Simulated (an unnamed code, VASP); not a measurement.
# SiS2 in two plane-wave programs, part 2 of 3

Wanted: the spread between two codes on one cell, functional and k mesh. Of the first pair: The structure shown is the start of the unnamed-code relaxation below; VASP solves that cell, so the two are compared at the walk's first step.

VASP 6.6.1 and the unnamed code.

So far: The structure; the unnamed code: relaxation, PBE with D3(BJ).

## 3. VASP: single point, PBE with D3(BJ), start cell, pair 1

Level of this step: PBE with D3(BJ); plane waves and PAW (Si, S) (VASP).

The same cell, functional, mesh and smearing now go to VASP, with its own data sets.

Lines of VASP's logs that name or quote its potential files are left out.

The input, INCAR:

```
SYSTEM = SiS2
PREC = Accurate
ENCUT = 400
EDIFF = 1E-06
NELM = 120
ISMEAR = -1
SIGMA = 0.05
LREAL = .FALSE.
ALGO = Normal
GGA = PE
IVDW = 12
NBANDS = 104
LORBIT = 11
LWAVE = .FALSE.
LCHARG = .FALSE.
ISIF = 2
LASPH = .TRUE.
GGA_COMPAT = .FALSE.
EFERMI = MIDGAP
```

The input, POSCAR:

```
SiS2
1.0
    9.3971270000      0.0000000000      0.0000000000
    0.0000000000      9.3971270000      0.0000000000
    0.0000000000      0.0000000000      9.3971270000
Si S
10 20
Direct
    0.6027940242      0.1820529828      0.7284029470
    0.1318879696      0.4162229584      0.4629969351
    0.3861760089      0.8995349323      0.9443629952
    0.9770869331      0.3278640376      0.8206640178
    0.4815319618      0.5481099702      0.5388109579
    0.8754949252      0.6536440340      0.2196639462
    0.0242280433      0.7467259940      0.8514369339
    0.7376689705      0.8575809394      0.5625229924
    0.5239630155      0.5379049363      0.1016159513
    0.2531630146      0.2292030319      0.1128550247
    0.4942229684      0.5386310092      0.3283159842
    0.5206470020      0.3671310391      0.6509769422
    0.7342769764      0.5238429788      0.1205359894
    0.4010819477      0.3831029420      0.0484759863
    0.2019739650      0.2911710143      0.3011680059
    0.0137999625      0.5410399370      0.8219710131
    0.9988390069      0.5442749683      0.3546859588
    0.0331239537      0.3028770389      0.6054180177
    0.4803329784      0.7204019909      0.0201990459
    0.2650849563      0.5391440384      0.5629969671
    0.2254160234      0.8268840040      0.8463699597
    0.5017960277      0.0389449882      0.8336879985
    0.6819789708      0.0597460266      0.5701809713
    0.5852549402      0.7131240218      0.6098229810
    0.8965019841      0.8265769953      0.7031800251
    0.9690759740      0.7578000170      0.0546879913
    0.1010139588      0.2403480340      0.9568359564
    0.3240650041      0.0280189892      0.1047359475
    0.7902000260      0.8010719659      0.3598820150
    0.7712129463      0.2621739602      0.8290670117
```

The input, KPOINTS:

```
Automatic mesh
0
Gamma
1 1 1
0 0 0
```

The projector-augmented-wave data sets are Si and S (PBE family, release 64).

The run is started by

```sh
$ mpirun -np 4 vasp_gam
```

Numbers of over 12 decimals in the logs are rounded to 6 here.

The log of the run:

```text
[banner, memory and clock lines left out]
running    4 mpi-ranks, on    1 nodes
 distrk:  each k-point on    4 cores,    1 groups
 distr:  one band on    1 cores,    4 groups

 POSCAR found type information on POSCAR SiS
 POSCAR found :  2 types and      30 ions
|                                                                             |
|               ----> ADVICE to this user running VASP <----                  |
|                                                                             |
|     You have a (more or less) 'large supercell' and for larger cells it     |
|     might be more efficient to use real-space projection operators.         |
|     Therefore, try LREAL= Auto in the INCAR file.                           |
|     Mind: For very accurate calculation, you might also keep the            |
|     reciprocal projection scheme (i.e. LREAL=.FALSE.).                      |
|                                                                             |

 LDA part: xc-table for (Slater+PW92), standard interpolation
 POSCAR, INCAR and KPOINTS ok, starting setup
 FFT: planning ... GRIDC
 FFT: planning ... GRID_SOFT
 FFT: planning ... GRID
 WAVECAR not read
 entering main loop
       N       E                     dE             d eps       ncg     rms          rms(c)
DAV:   1     0.119723096443E+04    0.11972E+04   -0.64879E+04   216   0.110E+03
DAV:   2    -0.445730743930E+01   -0.12017E+04   -0.11487E+04   272   0.241E+02
DAV:   3    -0.133270101533E+03   -0.12881E+03   -0.12648E+03   256   0.851E+01
DAV:   4    -0.137990106318E+03   -0.47200E+01   -0.46801E+01   256   0.187E+01
DAV:   5    -0.138208597964E+03   -0.21849E+00   -0.21813E+00   280   0.365E+00    0.419E+01
DAV:   6    -0.132861377570E+03    0.53472E+01   -0.87731E+00   240   0.649E+00    0.281E+01
DAV:   7    -0.132188561344E+03    0.67282E+00   -0.71964E+00   248   0.600E+00    0.791E+00
DAV:   8    -0.132050021940E+03    0.13854E+00   -0.12713E+00   240   0.325E+00    0.341E+00
DAV:   9    -0.132022461676E+03    0.27560E-01   -0.14227E-01   232   0.137E+00    0.180E+00
DAV:  10    -0.132018830717E+03    0.36310E-02   -0.71987E-02   248   0.745E-01    0.773E-01
DAV:  11    -0.132019467941E+03   -0.63722E-03   -0.15992E-02   248   0.350E-01    0.504E-01
DAV:  12    -0.132019276034E+03    0.19191E-03   -0.12175E-03   248   0.904E-02    0.267E-01
DAV:  13    -0.132018866860E+03    0.40917E-03   -0.83126E-04   272   0.809E-02    0.709E-02
DAV:  14    -0.132018832879E+03    0.33982E-04   -0.45391E-04   264   0.532E-02    0.685E-02
DAV:  15    -0.132018825099E+03    0.77798E-05   -0.26519E-05   280   0.135E-02    0.605E-02
DAV:  16    -0.132018809626E+03    0.15473E-04   -0.61341E-06   232   0.738E-03    0.256E-02
DAV:  17    -0.132018783093E+03    0.26533E-04   -0.36919E-05   264   0.181E-02    0.379E-02
DAV:  18    -0.132018780762E+03    0.23311E-05   -0.56130E-06   240   0.690E-03    0.154E-02
DAV:  19    -0.132018779899E+03    0.86304E-06   -0.10268E-06   136   0.261E-03
   1 F= -.13843440E+03 E0= -.13842658E+03  d E =-.156420E-01
```

OUTCAR, selected parts (step 3):

```text
ion  position               nearest neighbor table
   1  0.603  0.182  0.728-  22 1.92  30 1.99  23 2.02  12 2.04
   2  0.132  0.416  0.463-  20 1.95  18 1.95  17 2.01  15 2.03
   3  0.386  0.900  0.944-  21 1.90  22 1.99  28 2.02  19 2.03
   4  0.977  0.328  0.821-  27 1.92  30 2.03  16 2.03  18 2.10
   5  0.482  0.548  0.539-  24 1.95  11 1.98  12 2.03  20 2.05
   6  0.875  0.654  0.220-  17 2.00  13 2.03  26 2.03  29 2.07
   7  0.024  0.747  0.851-  16 1.96  26 1.98  25 1.99  21 2.04
   8  0.738  0.858  0.563-  23 1.97  25 2.01  24 2.02  29 2.04
   9  0.524  0.538  0.102-  19 1.92  14 1.92  13 1.99  11 2.15
  10  0.253  0.229  0.113-  15 1.92  28 2.01  27 2.05  14 2.10
  11  0.494  0.539  0.328-   5 1.98   9 2.15
  12  0.521  0.367  0.651-   5 2.03   1 2.04
  13  0.734  0.524  0.121-   9 1.99   6 2.03
  14  0.401  0.383  0.048-   9 1.92  10 2.10
  15  0.202  0.291  0.301-  10 1.92   2 2.03
  16  0.014  0.541  0.822-   7 1.96   4 2.03
  17  0.999  0.544  0.355-   6 2.00   2 2.01
  18  0.033  0.303  0.605-   2 1.95   4 2.10
  19  0.480  0.720  0.020-   9 1.92   3 2.03
  20  0.265  0.539  0.563-   2 1.95   5 2.05
  21  0.225  0.827  0.846-   3 1.90   7 2.04
  22  0.502  0.039  0.834-   1 1.92   3 1.99
  23  0.682  0.060  0.570-   8 1.97   1 2.02
  24  0.585  0.713  0.610-   5 1.95   8 2.02
  25  0.897  0.827  0.703-   7 1.99   8 2.01
  26  0.969  0.758  0.055-   7 1.98   6 2.03
  27  0.101  0.240  0.957-   4 1.92  10 2.05
  28  0.324  0.028  0.105-  10 2.01   3 2.02
  29  0.790  0.801  0.360-   8 2.04   6 2.07
  30  0.771  0.262  0.829-   1 1.99   4 2.03

  LATTYP: Found a simple cubic cell.
 ALAT       =     9.3971270000

 Subroutine GETGRP returns: Found  1 space group operations
 (whereof  1 operations were pure point group operations)

The static configuration has the point symmetry C_1 .

 Found      1 irreducible k-points:

   k-points           NKPTS =      1   k-points in BZ     NKDIM =      1   number of bands    NBANDS=    104

   dimension x,y,z NGX =    64 NGY =   64 NGZ =   64
   dimension x,y,z NGXF=   128 NGYF=  128 NGZF=  128

   ENCUT  =  400.0 eV  29.40 Ry    5.42 a.u.  15.32 15.32 15.32*2*pi/ulx,y,z

   NELECT =     160.0000    total number of electrons

 k-points in reciprocal lattice and weights: Automatic mesh
   0.00000000  0.00000000  0.00000000       1.000

 average (electrostatic) potential at core
       1 -89.1573       2 -88.6838       3 -89.2994       4 -88.9992       5 -88.6920
       6 -88.9056       7 -88.9231       8 -88.9336       9 -88.8475      10 -89.1021
      11 -88.6452      12 -89.4575      13 -89.4813      14 -89.5961      15 -89.6759
      16 -89.0263      17 -89.3611      18 -89.4349      19 -89.8598      20 -89.4453
      21 -89.8156      22 -90.0384      23 -89.7203      24 -89.5797      25 -89.5065
      26 -89.3744      27 -89.8140      28 -89.7889      29 -89.4035      30 -89.5896

 E-fermi :   1.8260

 k-point     1 :       0.0000    0.0000    0.0000
  band No.  band energies     occupation
    ...
     76       1.0074      2.00000
     77       1.0313      2.00000
     78       1.1232      2.00000
     79       1.2687      1.99997
     80       1.6170      1.96990
     81       2.0351      0.03013
     82       3.1057      0.00000
     83       3.2749      0.00000
     84       3.4972      0.00000
     85       3.9523      0.00000
    ...

 Edisp (eV)   -6.41562

  Total      59.13915    63.05726    66.07434     2.76211    -0.24579     1.74099
  in kB     114.18272   121.74760   127.57282     5.33294    -0.47456     3.36141
  external pressure =      121.17 kB  Pullay stress =        0.00 kB

  energy-cutoff  :      400.00
  volume of cell :      829.82
      direct lattice vectors                 reciprocal lattice vectors
     9.397127000  0.000000000  0.000000000     0.106415503  0.000000000  0.000000000
     0.000000000  9.397127000  0.000000000     0.000000000  0.106415503  0.000000000
     0.000000000  0.000000000  9.397127000     0.000000000  0.000000000  0.106415503

 POSITION                                       TOTAL-FORCE (eV/Angst)
 -----------------------------------------------------------------------------------
      5.66453      1.71078      6.84490         0.908492      1.602575     -2.081169
      1.23937      3.91130      4.35084         0.312669     -0.041171     -1.679765
      3.62894      8.45304      8.87430         1.017980      0.635326      1.904518
      9.18181      3.08098      7.71188        -1.066049      2.064513     -2.506098
      4.52502      5.15066      5.06328        -0.228074     -1.103352     -2.163324
      8.22714      6.14238      2.06421        -0.508768      0.458861      0.269162
      0.22767      7.01708      8.00106        -0.281202     -0.233208      0.387046
      6.93197      8.05880      5.28610         0.390901     -1.735341     -0.434534
      4.92375      5.05476      0.95490         0.505878     -0.327601      3.853139
      2.37900      2.15385      1.06051         0.864964      0.942188     -1.682752
      4.64428      5.06158      3.08523        -0.466953     -0.161077     -1.026341
      4.89259      3.44998      6.11731        -0.662293     -1.392962      0.946679
      6.90009      4.92262      1.13269         2.050724     -2.803116     -1.692509
      3.76902      3.60007      0.45553        -0.775482     -1.865790     -3.133257
      1.89797      2.73617      2.83011         0.157371     -1.502881      2.255147
      0.12968      5.08422      7.72417         0.509687     -1.481649     -0.835923
      9.38622      5.11462      3.33303        -0.658628      0.832775      0.409072
      0.31127      2.84617      5.68919        -1.939723     -3.827535      0.360275
      4.51375      6.76971      0.18981         0.852720      3.149876     -1.255706
      2.49104      5.06641      5.29055         0.198777      3.248277      2.884807
      2.11826      7.77033      7.95345        -2.706760     -0.917307     -4.184891
      4.71544      0.36597      7.83427        -0.625166     -1.221901      0.750027
      6.40864      0.56144      5.35806         0.548042      1.661862     -3.651652
      5.49972      6.70132      5.73058        -0.883004      1.201718      3.277719
      8.42454      7.76745      6.60787         0.773256      1.690185     -0.200023
      9.10653      7.12114      0.51391         0.343229      2.767376      2.920656
      0.94924      2.25858      8.99151         0.819413     -3.075982      1.458123
      3.04528      0.26330      0.98422        -0.254971     -0.953611      3.693751
      7.42561      7.52777      3.38186        -0.475917      1.821502     -1.940740
      7.24719      2.46368      7.79085         1.278887      0.567451      3.098564
 -----------------------------------------------------------------------------------
    total drift:                               -0.000559     -0.000398      0.001221

  FREE ENERGIE OF THE ION-ELECTRON SYSTEM (eV)
  ---------------------------------------------------
  free  energy   TOTEN  =      -138.4344002412 eV

  energy  without entropy=     -138.4187582296  energy(sigma->0) =     -138.42657924

 total charge
# of ion       s       p       d       tot
------------------------------------------
    1        0.699   0.955   0.000   1.654
    2        0.718   0.975   0.000   1.693
    3        0.708   0.966   0.000   1.673
    4        0.702   0.921   0.000   1.623
    5        0.698   0.946   0.000   1.644
    6        0.695   0.903   0.000   1.598
    7        0.700   0.951   0.000   1.650
    8        0.699   0.940   0.000   1.639
    9        0.711   0.966   0.000   1.676
   10        0.704   0.931   0.000   1.635
   11        1.304   2.587   0.000   3.891
   12        1.301   2.586   0.000   3.887
   13        1.325   2.570   0.000   3.895
   14        1.310   2.602   0.000   3.911
   15        1.302   2.633   0.000   3.934
   16        1.306   2.645   0.000   3.951
   17        1.307   2.610   0.000   3.917
   18        1.323   2.565   0.000   3.888
   19        1.301   2.641   0.000   3.943
   20        1.330   2.577   0.000   3.907
   21        1.307   2.650   0.000   3.957
   22        1.301   2.672   0.000   3.972
   23        1.323   2.578   0.000   3.901
   24        1.308   2.621   0.000   3.929
   25        1.301   2.616   0.000   3.917
   26        1.311   2.595   0.000   3.907
   27        1.309   2.620   0.000   3.929
   28        1.323   2.563   0.000   3.885
   29        1.306   2.549   0.000   3.856
   30        1.307   2.597   0.000   3.903
--------------------------------------------------
tot         33.240  61.528   0.000  94.768
```

The run ends at a pressure of 12.12 GPa, with forces up to 5.1 eV/Å.

## 4. Side by side

Known differences besides the potentials themselves: the cutoff is 420 eV in the unnamed code and 400 eV in VASP. Total energies have different zeros and are not compared.

Forces on 9 of the 30 atoms, those with the largest forces and the largest differences (eV/Å; atoms numbered as in POSCAR):

```csv
atom,"unnamed code x, y, z","VASP x, y, z"
Si3,"1.058, 0.635, 1.918","1.018, 0.635, 1.905"
Si9,"0.515, -0.337, 3.857","0.506, -0.328, 3.853"
S13,"2.077, -2.825, -1.695","2.051, -2.803, -1.693"
S14,"-0.804, -1.906, -3.145","-0.775, -1.866, -3.133"
S18,"-1.959, -3.854, 0.384","-1.940, -3.828, 0.360"
S20,"0.199, 3.278, 2.913","0.199, 3.248, 2.885"
S21,"-2.728, -0.929, -4.209","-2.707, -0.917, -4.185"
S23,"0.547, 1.693, -3.671","0.548, 1.662, -3.652"
S26,"0.339, 2.775, 2.933","0.343, 2.767, 2.921"
```

The forces differ by 17 meV/Å r.m.s., which is 1.0 % of the r.m.s. force of 1.748 eV/Å (both taken over all components).

## 5. The unnamed code: relaxation, PBE with D3(BJ)

This run makes the geometry at which the two programs are then compared. The cell compared in this pair holds 695.93 Å³, against 829.82 Å³ for the pair before.

The structure compared here is the end of the unnamed-code relaxation.

This is the run of step 2 again, met here at its other cell.

(Part 2 of 3 ends here.)

[Lines on the potential files, build, host, timing and source positions are cut from VASP's logs without a mark.]

[Logs are printed without paths, hosts, clocks, repeated set-up lines and the standing remarks that a program may print on its own settings, such as how far it seeks lower states.]

[Hosts, paths, dates, database ids (printed as entryN), source tags and the programs' standing remarks are cut or masked in the printed files.]

[VASP runs that did not converge can be left out without a line of their own.]
